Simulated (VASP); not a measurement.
Input:

```
CELL_PARAMETERS angstrom
      3.44112     0.00000     0.00000
      0.00000     3.44112     0.00000
      0.00000     0.00000     3.44112
ATOMIC_POSITIONS crystal
  Ho 0.00000 0.00000 0.00000
  Pd 0.50000 0.50000 0.50000
```

All values below come from SCAN meta-GGA, VASP's PBE PAW potentials (set 64) (plane waves; VASP). Numerical set-up: 400 eV cut-off, 10×10×10 Γ-centred mesh, first-order Methfessel-Paxton smearing of 0.10 eV, potentials Ho_3 Pd.

The 4f electrons are frozen in the core of the lanthanide potential, so 4f levels, which can set the real gap, and their magnetism are missing.

Q: What does the run give for the energy per atom (σ→0), band gap (on the k-mesh) with the smallest direct gap where there is one?

A: 
```
Quantity                                                     Value
------------------------  ----------------------------------------
band gap (on the k-mesh)  none (metal, semimetal or under 0.01 eV)
energy per atom (σ→0)                              -41.895 eV/atom
```

The structure comes from a measured HoPd entry (Pm-3m) of the Crystallography Open Database, whose conditions weren't checked. It was relaxed first. The start is the result of an earlier pass. The electron count is odd and the run is not spin-polarised, which forces a metal.
